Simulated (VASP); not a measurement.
## A VASP study of MgGaPSe (PBEsol + D3(BJ)): structure first, properties next

Wanted: the relaxed cell of MgGaPSe and its properties. The steps: rough relaxation of the start cell, relaxing cell and atoms (PBEsol + D3(BJ)), single point with fields (PBEsol + D3(BJ)), band structure (PBEsol + D3(BJ)), total and projected DOS (PBEsol + D3(BJ)), elastic tensor by finite strains (PBEsol + D3(BJ)), vibrations at Γ (PBEsol + D3(BJ)), response to an electric field (PBEsol + D3(BJ)) and field gradients at the nuclei (PBEsol + D3(BJ)). The cell is invented: it takes the structure of a Materials Project entry for ZnGaPS (space group 160 there), with some of its atoms replaced by other elements, volume scaled by an estimate. It may not be a known or stable phase. The atoms of the start are displaced at random from the sites of a R3m cell.

Program: VASP 6.6.1. Level of theory: PBEsol with D3(BJ); plane waves and PAW (Se, Ga_d, P, Mg); invented cell. Results are calculated unless marked as measured.

Most raw output is cut from this account.

## (1) The structure

Before any relaxation, the start is as follows. Symmetry: P1, No. 1, triclinic system. The conventional cell has a = 3.932 Å, b = 3.932 Å, c = 6.815 Å, α = 73.23°, β = 73.23°, γ = 60.00°. Nearest to Se lie 3 Mg at 2.40 to 2.43 Å and 1 Ga at 2.43 Å. Ga has 3 P at 2.38 to 2.40 Å and 1 Se at 2.43 Å nearest. P has 3 Ga at 2.38 to 2.40 Å and 1 Mg at 2.42 Å nearest. Nearest to Mg lie 3 Se at 2.40 to 2.43 Å and 1 P at 2.42 Å. It derives from ZnGaPS. It takes the structure of a Materials Project entry for ZnGaPS (space group 160 there), with some of its atoms replaced by other elements, volume scaled by an estimate. Farther neighbours and most contacts between anions are not listed.

## (2) Rough relaxation of the start cell

The start is only an estimate, so a cheap relaxation brings it near a minimum before any careful run. PBEsol restores the gradient expansion of exchange and is tuned for the cells of solids. A dispersion term adds the long-range attraction that semilocal functionals lack. D3 with Becke-Johnson damping keeps a finite attraction at short range.

File INCAR:

```
SYSTEM = MgGaPSe
PREC = Normal
ENCUT = 400
EDIFF = 1E-05
NELM = 60
ISMEAR = -1
SIGMA = 0.05
LREAL = .FALSE.
ALGO = Fast
GGA = PS
IVDW = 12
NBANDS = 19
LORBIT = 11
LWAVE = .FALSE.
LCHARG = .FALSE.
KPAR = 2
IBRION = 2
NSW = 40
ISIF = 3
EDIFFG = -0.04
```

File POSCAR:

```
MgGaPSe
1.0
    1.9659470000      1.1350400000      6.4256290000
   -1.9659470000      1.1350400000      6.4256290000
    0.0000000000     -2.2700800000      6.4256290000
Se Ga P Mg
1 1 1 1
Direct
    0.3765770000      0.3732780000      0.3751770000
    0.5006740000      0.5008170000      0.5012570000
    0.8764700000      0.8697180000      0.8723560000
    1.0039900000      0.9978940000      0.9926780000
```

File KPOINTS:

```
Automatic mesh
0
Gamma
5 5 5
0 0 0
```

The projector-augmented-wave data sets are Se, Ga_d, P and Mg (PBE family, release 64).

Run with:

```console
mpirun -np 2 vasp_std
```

Elapsed: 7.6 min, on 2 MPI ranks of AMD EPYC 7R43, shared host; peak memory 0.5 GiB; 15 min of CPU time.

The gap is read on the k-mesh alone, so it is an upper bound where the band edges lie off the mesh, and a coarse mesh can show a gap where there is none. This relaxation is a rough one on cheap settings, only to bring the start near its minimum. The PAW data sets were made with PBE, which is usual practice but a small mismatch for other functionals.

Relaxation path:

```csv
step,energy less that of the first step (eV),largest force (eV/Å),pressure (GPa),volume (Å³)
1,0.0000,0.8596,3.00,86.03
2,-0.0873,0.5007,-1.07,91.13
3,-0.0873,0.4962,-1.11,91.06
4,-0.1154,0.2899,-0.60,90.12
5,-0.1245,0.2442,-0.02,89.24
6,-0.1289,0.0823,0.16,89.08
7,-0.1292,0.0635,0.10,89.04
8,-0.1306,0.0323,-0.10,89.22
```

```csv
cell as run,before,after,change
a (Å),6.815,7.056,+3.5 %
b (Å),6.815,7.057,+3.5 %
c (Å),6.815,7.055,+3.5 %
α (°),33.53,32.31,-3.7 %
β (°),33.53,32.31,-3.6 %
γ (°),33.53,32.31,-3.6 %
volume (Å³/atom),21.51,22.30,+3.7 %
```

The atoms that moved most (Å, as changes of fractional coordinates times the final cell):

```csv
atom,dx,dy,dz,length
Se1,0.002,0.008,0.101,0.102
Mg4,-0.003,-0.009,-0.076,0.076
P3,-0.006,-0.001,-0.061,0.061
Ga2,0.007,0.002,0.035,0.036
```

The relaxed structure:

```xyz
4
Lattice="1.9628 1.1344 6.6817 -1.9643 1.1340 6.6822 -0.0011 -2.2658 6.6814" Properties=species:S:1:pos:R:3 pbc="T T T"
Se    0.0074    0.0088    7.6185
Ga    0.0051    0.0021   10.0760
P     0.0048    0.0028   17.4359
Mg    0.0068    0.0120   19.9332
```

This step gave:

* electrons: 26
* bands: 19
* irreducible k-points: 63
* symmetry operations: 1
* free energy (TOTEN): -18.55 eV
* Fermi energy: 3.614 eV
* pressure: -0.1014 GPa
* metallic, judged on the points sampled: no
* valence top at k: 0, 0, 0
* conduction bottom at k: 0, 0, 0
* least direct gap at k: 0, 0, 0
* SCF cycles over all ionic steps: 54
* gap on the k-mesh: 1.524 eV
* least direct gap on the k-mesh: 1.524 eV

It ends with a largest force of 0.032 eV/Å and a pressure of -0.10 GPa.

## (3) Relaxing cell and atoms (PBEsol + D3(BJ))

Properties are meant for the cell that this level of theory prefers, so cell and atoms are relaxed first (ISIF = 3) until forces and stress are small; EDIFFG sets the threshold.

File INCAR:

```
SYSTEM = MgGaPSe
PREC = Accurate
ENCUT = 400
EDIFF = 1E-06
NELM = 100
ISMEAR = -1
SIGMA = 0.05
LREAL = .FALSE.
ALGO = Normal
GGA = PS
IVDW = 12
NBANDS = 19
LORBIT = 11
LWAVE = .FALSE.
LCHARG = .FALSE.
KPAR = 2
IBRION = 2
NSW = 60
ISIF = 3
EDIFFG = -0.01
```

File POSCAR:

```
MgGaPSe
1.0
    3.4000219300     -1.9635369800      0.0000000000
    3.4000219300      1.9635369800      0.0000000000
   -2.2646661300      0.0000000000      6.6817502600
Se Ga P Mg
1 1 1 1
Direct
    0.6166443130      0.6166443130      0.8598090960
    0.4950732980      0.4950732980      0.4920132840
    0.1279492670      0.1279492670      0.3905250770
    0.0020559700      0.0020559700      0.0167665430
```

File KPOINTS:

```
Automatic mesh
0
Gamma
7 7 4
0 0 0
```

The cell reached was symmetrised within 0.01 Å before this step, which raises the operations from 1 to 2, which the run then keeps.

Run with:

```console
mpirun -np 2 vasp_std
```

Elapsed: 3.1 min, on 2 MPI ranks; peak memory 0.45 GiB; 6.2 min of CPU time.

The run keeps the 2 symmetry operations of its start, so it cannot find a distortion of lower symmetry.

The steps of the relaxation:

```csv
step,energy less that of the first step (eV),largest force (eV/Å),pressure (GPa),volume (Å³)
1,0.0000,0.0478,-0.09,89.22
2,-0.0002,0.0277,0.06,89.05
3,-0.0002,0.0214,0.14,88.99
4,-0.0003,0.0165,0.02,89.07
5,-0.0003,0.0171,0.02,89.07
6,-0.0003,0.0179,0.03,89.09
7,-0.0003,0.0066,-0.01,89.13
```

```csv
cell as run,before,after,change
a (Å),3.926,3.921,-0.1 %
b (Å),3.926,3.921,-0.1 %
c (Å),7.055,7.065,+0.1 %
α (°),106.14,106.09,-0.0 %
β (°),106.14,106.09,-0.0 %
γ (°),60.01,60.00,-0.0 %
volume (Å³/atom),22.30,22.28,-0.1 %
```

Final coordinates:

```xyz
4
Lattice="3.3958 -1.9606 0.0003 3.3958 1.9606 0.0003 -2.2613 0.0000 6.6937" Properties=species:S:1:pos:R:3 pbc="T T T"
Se    2.2435    0.0000    5.7520
Ga    2.2493    0.0000    3.2993
P    -0.0144    0.0000    2.6121
Mg   -0.0231    0.0000    0.1123
```

Numbers from this step:

| Item | Value |
| --- | --- |
| irreducible k-points | 60 |
| symmetry operations | 2 |
| free energy (TOTEN) | -18.58 eV |
| Fermi energy | 3.636 eV |
| pressure | -0.005659 GPa |
| SCF cycles over all ionic steps | 40 |
| gap on the k-mesh | 1.540 eV |
| least direct gap on the k-mesh | 1.540 eV |

It ends with a largest force of 0.007 eV/Å and a pressure of -0.01 GPa.

## (4) Single point with fields (PBEsol + D3(BJ))

The relaxed cell gets a fresh self-consistent run, on a basis set for its own volume, to fix the density and to check the remaining stress.

Changes to INCAR since step 3:

```diff
@@ -14,7 +14,5 @@
 LWAVE = .FALSE.
-LCHARG = .FALSE.
-KPAR = 2
-IBRION = 2
-NSW = 60
-ISIF = 3
-EDIFFG = -0.01
+LCHARG = .TRUE.
+ISIF = 2
+LELF = .TRUE.
+LVHAR = .TRUE.
```

File POSCAR:

```
MgGaPSe
1.0
    3.3957904926     -1.9605671365      0.0002746655
    3.3957904926      1.9605671365      0.0002746655
   -2.2613127420      0.0000000000      6.6937267810
Se Ga P Mg
1 1 1 1
Direct
    0.6164393817      0.6164393817      0.8592685506
    0.4952956285      0.4952956285      0.4928603086
    0.1278096726      0.1278096726      0.3902155306
    0.0021781652      0.0021781652      0.0167696102
```

KPOINTS is that of step 3.

Run with:

```console
mpirun -np 2 vasp_std
```

The job ended after 60 s (2 MPI ranks; peak memory 0.36 GiB).

This step gave:

| Item | Value |
| --- | --- |
| SCF cycles | 13 |
| bands | 20 |
| pressure | -0.02904 GPa |

Valence electrons inside each PAW sphere by angular momentum. Sphere charges, by row:

```csv
atom,s (e),p (e),d (e),tot (e)
Se1,1.436,2.521,0.018,3.975
Ga2,0.862,0.792,10.01,11.67
P3,1.017,1.512,0,2.529
Mg4,0.185,0.164,0.038,0.386
```

Valence density in the ac plane at fractional y = 0.002, with atoms of Mg within 0.2 Å of it. It is the smooth field of the valence electrons, not physical close to the nuclei.

Values in e/Å³, 24 rows by 14 columns, each cell a mean:
```
0.04 0.05 0.09 0.13 0.16 0.18 0.20 0.20 0.18 0.16 0.13 0.09 0.05 0.04
0.05 0.07 0.11 0.15 0.19 0.22 0.23 0.22 0.20 0.17 0.13 0.09 0.06 0.05
0.07 0.09 0.12 0.15 0.19 0.22 0.23 0.21 0.18 0.15 0.11 0.09 0.07 0.06
0.07 0.08 0.10 0.13 0.16 0.19 0.19 0.17 0.14 0.11 0.09 0.07 0.06 0.06
0.05 0.06 0.08 0.10 0.12 0.13 0.13 0.11 0.09 0.07 0.06 0.05 0.05 0.05
0.04 0.05 0.06 0.07 0.08 0.09 0.08 0.07 0.06 0.05 0.04 0.04 0.04 0.04
0.03 0.03 0.04 0.05 0.05 0.06 0.05 0.04 0.04 0.03 0.03 0.03 0.03 0.03
0.03 0.03 0.04 0.05 0.05 0.05 0.05 0.04 0.03 0.03 0.02 0.02 0.02 0.02
0.03 0.04 0.06 0.07 0.07 0.07 0.06 0.05 0.04 0.03 0.02 0.02 0.02 0.03
0.05 0.07 0.10 0.12 0.13 0.12 0.10 0.07 0.05 0.04 0.03 0.03 0.03 0.04
0.11 0.16 0.23 0.27 0.28 0.23 0.18 0.11 0.07 0.05 0.04 0.04 0.05 0.07
0.19 0.29 0.41 0.48 0.47 0.37 0.26 0.15 0.10 0.06 0.05 0.05 0.07 0.11
0.34 0.52 0.68 0.73 0.69 0.53 0.35 0.19 0.11 0.07 0.06 0.07 0.11 0.18
0.47 0.64 0.69 0.70 0.70 0.57 0.37 0.19 0.11 0.07 0.07 0.09 0.15 0.25
0.56 0.62 0.53 0.55 0.63 0.52 0.33 0.16 0.10 0.07 0.07 0.10 0.18 0.32
0.58 0.65 0.62 0.63 0.62 0.43 0.25 0.12 0.07 0.06 0.06 0.10 0.20 0.35
0.56 0.71 0.75 0.67 0.50 0.29 0.16 0.08 0.05 0.04 0.06 0.10 0.19 0.33
0.47 0.59 0.60 0.50 0.34 0.19 0.11 0.05 0.04 0.04 0.05 0.09 0.17 0.29
0.32 0.38 0.36 0.28 0.19 0.11 0.06 0.04 0.03 0.03 0.05 0.08 0.14 0.22
0.22 0.24 0.22 0.17 0.12 0.07 0.05 0.03 0.03 0.03 0.05 0.07 0.12 0.17
0.12 0.12 0.11 0.10 0.08 0.06 0.05 0.04 0.04 0.04 0.05 0.07 0.09 0.10
0.06 0.06 0.06 0.06 0.07 0.06 0.06 0.05 0.05 0.06 0.06 0.06 0.06 0.06
0.03 0.03 0.04 0.06 0.08 0.09 0.09 0.09 0.09 0.09 0.08 0.07 0.05 0.04
0.03 0.03 0.05 0.09 0.11 0.13 0.14 0.14 0.13 0.12 0.11 0.08 0.04 0.03
```
Columns run along a (3.9 Å), rows up along c (7.1 Å). Atoms in or near the plane, at fractional coordinates: Mg at (0.00, 0.02).

ELF in the ac plane at fractional y = 0.002, with atoms of Mg within 0.2 Å of it. It is the smooth field of the valence electrons, not physical close to the nuclei.

Values, 24 rows by 14 columns, each cell a mean:
```
0.01 0.05 0.27 0.55 0.68 0.72 0.72 0.72 0.72 0.68 0.55 0.28 0.05 0.01
0.03 0.11 0.36 0.59 0.70 0.74 0.75 0.75 0.73 0.66 0.49 0.23 0.05 0.02
0.09 0.18 0.37 0.56 0.68 0.72 0.73 0.72 0.67 0.53 0.35 0.17 0.08 0.06
0.11 0.17 0.32 0.49 0.61 0.66 0.67 0.63 0.54 0.37 0.22 0.13 0.10 0.09
0.09 0.12 0.22 0.35 0.46 0.51 0.50 0.43 0.31 0.18 0.11 0.09 0.09 0.08
0.06 0.07 0.13 0.21 0.28 0.31 0.29 0.22 0.15 0.08 0.06 0.06 0.06 0.06
0.03 0.04 0.06 0.08 0.10 0.11 0.10 0.07 0.05 0.03 0.03 0.03 0.03 0.03
0.02 0.03 0.04 0.06 0.06 0.07 0.06 0.04 0.03 0.02 0.02 0.02 0.02 0.02
0.04 0.07 0.11 0.15 0.17 0.16 0.13 0.08 0.05 0.03 0.02 0.02 0.02 0.03
0.13 0.22 0.33 0.40 0.43 0.39 0.32 0.20 0.11 0.06 0.04 0.03 0.04 0.06
0.37 0.52 0.65 0.72 0.73 0.67 0.57 0.39 0.23 0.11 0.07 0.07 0.10 0.19
0.57 0.70 0.79 0.83 0.82 0.77 0.68 0.49 0.31 0.15 0.09 0.11 0.19 0.35
0.71 0.78 0.82 0.83 0.82 0.78 0.72 0.54 0.34 0.17 0.12 0.17 0.33 0.53
0.72 0.74 0.73 0.73 0.74 0.74 0.70 0.53 0.32 0.16 0.12 0.21 0.43 0.61
0.69 0.64 0.58 0.59 0.65 0.69 0.65 0.46 0.25 0.12 0.13 0.27 0.50 0.65
0.71 0.69 0.67 0.68 0.70 0.70 0.61 0.38 0.18 0.09 0.13 0.30 0.54 0.67
0.83 0.86 0.87 0.85 0.81 0.71 0.54 0.25 0.10 0.06 0.13 0.33 0.60 0.75
0.90 0.92 0.93 0.90 0.84 0.68 0.44 0.16 0.06 0.05 0.13 0.36 0.65 0.81
0.92 0.94 0.93 0.89 0.78 0.53 0.26 0.07 0.04 0.05 0.13 0.36 0.67 0.84
0.91 0.93 0.90 0.81 0.60 0.31 0.13 0.05 0.04 0.05 0.12 0.30 0.60 0.80
0.76 0.78 0.63 0.43 0.25 0.13 0.09 0.08 0.08 0.08 0.11 0.18 0.34 0.54
0.32 0.30 0.16 0.12 0.14 0.16 0.18 0.19 0.19 0.18 0.16 0.13 0.11 0.16
0.00 0.00 0.03 0.13 0.29 0.39 0.43 0.44 0.44 0.40 0.32 0.16 0.03 0.01
0.00 0.01 0.10 0.33 0.52 0.60 0.61 0.61 0.61 0.58 0.48 0.25 0.04 0.00
```
Columns run along a (3.9 Å), rows up along c (7.1 Å). Atoms in or near the plane, at fractional coordinates: Mg at (0.00, 0.02).

Electrostatic potential energy in the ac plane at fractional y = 0.002, with atoms of Mg within 0.2 Å of it. With pseudopotentials it is smooth inside the atoms' cores, unlike the true potential.

Ten even steps from '0' (-42 eV) to '9' (4 eV), each cell a mean:
```
44688999998644
56789999998755
78999999998877
89999999999988
99999999999999
99999999999999
99999999999999
99999999999999
99999999999999
99999999999999
99999999999999
98877899999999
86323689999999
62000589999998
40000589999998
40002789999998
63247899999998
87778999999998
88899999999999
88889999999998
66778999999987
44578999999865
33468999998754
33578999998643
```
Columns run along a (3.9 Å; values clipped at the 3rd and 97th percentile), rows up along c (7.1 Å). Atoms in or near the plane, at fractional coordinates: Mg at (0.00, 0.02).

In this run the pressure is -0.03 GPa, small enough to go on; single stress components reach 0.04 GPa.

## (5) Band structure (PBEsol + D3(BJ))

Levels along the symmetry lines show where the bands peak and cross; KPOINTS_OPT computes them in the converged potential.

File INCAR:

```
SYSTEM = MgGaPSe
PREC = Accurate
ENCUT = 400
EDIFF = 1E-06
NELM = 100
ISMEAR = -1
SIGMA = 0.05
LREAL = .FALSE.
ALGO = Normal
GGA = PS
IVDW = 12
NBANDS = 27
LORBIT = 11
LWAVE = .FALSE.
LCHARG = .FALSE.
KPAR = 2
```

POSCAR is that of step 4.

KPOINTS is that of step 4.

File KPOINTS_OPT:

```
Line mode
16
Line-mode
Reciprocal
  0.00000000   0.00000000   0.00000000 GAMMA
 -0.50000000  -0.50000000   0.00000000 Y

 -0.50000000  -0.50000000   0.00000000 Y
 -0.52863322  -0.52863322   0.18618426 F

 -0.52863322  -0.52863322   0.18618426 F
 -0.50000000  -0.50000000   0.50000000 L

 -0.50000000  -0.50000000   0.50000000 L
 -0.68571608  -0.31428392   0.50000000 I

 -0.31428392   0.31428392   0.50000000 I1
  0.00000000   0.00000000   0.50000000 Z

  0.00000000   0.00000000   0.50000000 Z
 -0.47136678  -0.47136678   0.81381574 F1

 -0.50000000  -0.50000000   0.00000000 Y
 -0.65716060  -0.34283940   0.00000000 X1

 -0.34283940   0.34283940   0.00000000 X
  0.00000000   0.00000000   0.00000000 GAMMA

  0.00000000   0.00000000   0.00000000 GAMMA
 -0.50000000   0.00000000   0.00000000 N

 -0.50000000   0.00000000   0.50000000 M
  0.00000000   0.00000000   0.00000000 GAMMA
```

Run with:

```console
mpirun -np 2 vasp_std
```

The job ended after 3.1 min (2 MPI ranks; peak memory 0.54 GiB).

Within 0.02 Å the cell has space group R3m; at a tight tolerance a small distortion makes it Cm. Spin-orbit coupling is off here; it would split degenerate levels, and where the valence top consists of them it lifts Se p states by about 0.1 eV.

This step gave:

```yaml
bands: 27
fermi_energy: 3.635 eV
pressure: -0.02158 GPa
least_gap_on_mesh_and_path: 1.540 eV
least_direct_gap_on_mesh_and_path: 1.540 eV
```

The electronic bands at the labelled points (eV, zero at the valence-band top; v1 is the highest filled band, c1 the lowest empty one):

```csv
point,v4,v3,v2,v1,c1,c2,c3,c4
Γ,-0.81,-0.20,0.00,0.00,1.54,3.14,4.65,4.65
0.47 of the way,-2.32,-1.41,-0.49,-0.48,2.51,3.85,5.50,5.78
Y,-2.39,-2.00,-0.86,-0.66,1.72,2.16,4.24,5.42
0.47 of the way,-2.41,-1.99,-0.88,-0.75,1.80,2.21,4.31,5.35
F,-2.50,-1.95,-1.02,-0.93,2.03,2.41,4.56,5.15
0.47 of the way,-2.82,-1.86,-1.46,-1.08,2.40,3.14,4.63,5.43
L,-2.99,-1.79,-1.73,-1.19,2.56,3.90,4.59,5.78
0.47 of the way,-3.14,-2.38,-2.18,-1.27,3.83,4.31,4.98,5.13
I,-3.11,-2.79,-2.20,-1.02,2.71,4.03,5.61,6.32
jump to I1,-3.11,-2.79,-2.20,-1.02,2.71,4.03,5.61,6.32
0.53 of the way,-2.30,-1.73,-1.22,-0.93,3.32,4.05,4.85,5.42
Z,-0.75,-0.75,-0.11,-0.11,2.09,4.37,4.89,4.89
0.47 of the way,-2.20,-1.39,-1.32,-0.50,2.87,3.94,5.39,5.81
F1,-2.50,-1.95,-1.02,-0.93,2.03,2.41,4.56,5.15
jump to Y,-2.39,-2.00,-0.86,-0.66,1.72,2.16,4.24,5.42
0.53 of the way,-2.82,-2.29,-1.77,-0.80,2.16,3.55,4.86,5.07
X1,-3.20,-2.73,-2.26,-1.04,2.77,4.45,5.02,6.26
jump to X,-3.20,-2.73,-2.26,-1.04,2.77,4.45,5.02,6.26
0.53 of the way,-2.64,-1.80,-1.26,-0.36,3.56,4.56,4.89,5.10
Γ,-0.81,-0.20,0.00,0.00,1.54,3.14,4.65,4.65
0.47 of the way,-2.29,-1.28,-0.66,-0.61,2.93,4.03,4.89,5.84
N,-3.00,-1.79,-1.72,-1.19,2.56,3.90,4.59,5.78
jump to M,-2.39,-2.00,-0.86,-0.66,1.72,2.16,4.24,5.42
0.53 of the way,-2.32,-1.41,-0.49,-0.48,2.51,3.85,5.51,5.78
Γ,-0.81,-0.20,0.00,0.00,1.54,3.14,4.65,4.65
```

Of the projections kept (Se, Ga, P, Mg), the largest for each band there, as a share of the weight inside these atoms' spheres; weight between the spheres isn't counted:

```csv
point,v4,v3,v2,v1,c1,c2,c3,c4
Γ,Se 0.70,Se 0.46,P 0.50,P 0.50,Ga 0.51,Se 0.40,Ga 0.82,Ga 0.82
Y,Se 0.59,Se 0.37,Se 0.57,P 0.54,Ga 0.61,Ga 0.57,Mg 0.53,Ga 0.47
F,Se 0.60,Se 0.36,P 0.55,Se 0.58,Ga 0.62,Ga 0.52,Mg 0.50,Ga 0.45
L,Se 0.61,P 0.39,P 0.63,Se 0.65,Ga 0.68,Se 0.49,Ga 0.42,Ga 0.35
I,Se 0.50,Se 0.65,Se 0.62,P 0.63,Ga 0.56,Ga 0.32,P 0.50,Se 0.39
I1,Se 0.50,Se 0.65,Se 0.62,P 0.63,Ga 0.56,Ga 0.32,P 0.50,Se 0.39
```

The path finds the gap of the mesh within 0.02 eV, so the mesh comes close to both band edges.

(Continued in part 2 of 2.)

[Lines on the potential files, build, host, timing and source positions are cut from VASP's logs without a mark.]

[Logs are printed without paths, hosts, clocks, repeated set-up lines and the standing remarks that a program may print on its own settings, such as how far it seeks lower states.]

[Hosts, paths, dates, database ids (printed as entryN), source tags and the programs' standing remarks are cut or masked in the printed files.]

[A measured line is paired with the nearest computed mode of its activity, which favours agreement.]

[In band tables of VASP the shares of atoms and orbitals are scaled to a sum of 1 inside the atoms' spheres.]
